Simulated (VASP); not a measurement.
**LaP (strained zincblende): one PBE single-point calculation in two programs**

```
CELL_PARAMETERS angstrom
-0.16500 3.25090 3.25090
3.25090 -0.16500 3.25090
3.25090 3.25090 -0.16500
ATOMIC_POSITIONS crystal
La 0.99461 0.99461 0.99461
P 0.25539 0.25539 0.25539
```

The two codes use different PAW datasets and cutoffs. VASP's cell holds 16 valence electrons and the unnamed code's 16. The unnamed code's stress includes a Pulay correction; VASP's doesn't.

Cutoffs: 520 eV in VASP, 420 eV in the unnamed code. k meshes: 6×6×6 and 6×6×6.

```tsv
	VASP	unnamed code
gap between bands v and c	1.50 eV	1.51 eV
least direct gap	1.51 eV	1.51 eV
pressure	-1.1 GPa	-1.0 GPa
```

Band v is the last that the valence electrons fill when counted band by band, and c is the next. Levels in eV from the top of v, the unnamed code:

| point | v−1 | v | c | c+1 |
| --- | --- | --- | --- | --- |
| Γ | -1.27 | -0.98 | 1.71 | 2.70 |
| X | -0.07 | -0.04 | 1.64 | 2.50 |
| K | -0.48 | -0.17 | 1.51 | 2.54 |
| L | -0.79 | -0.73 | 2.36 | 2.50 |
| W | -0.97 | 0.00 | 1.51 | 2.46 |

VASP:

```json
{"point": "Γ", "v−1": "-1.26", "v": "-0.98", "c": "1.73", "c+1": "2.76"}
{"point": "X", "v−1": "-0.07", "v": "-0.04", "c": "1.64", "c+1": "2.55"}
{"point": "K", "v−1": "-0.47", "v": "-0.17", "c": "1.51", "c+1": "2.59"}
{"point": "L", "v−1": "-0.79", "v": "-0.72", "c": "2.40", "c+1": "2.55"}
{"point": "W", "v−1": "-0.96", "v": "0.00", "c": "1.51", "c+1": "2.50"}
```

Cost: the PBE single point behind this (2 atoms in its input) took 49 s on one MPI rank of Intel Xeon Platinum 8488C. Launch command: `mpirun -np 1 vasp_std`. The host was shared with other jobs.
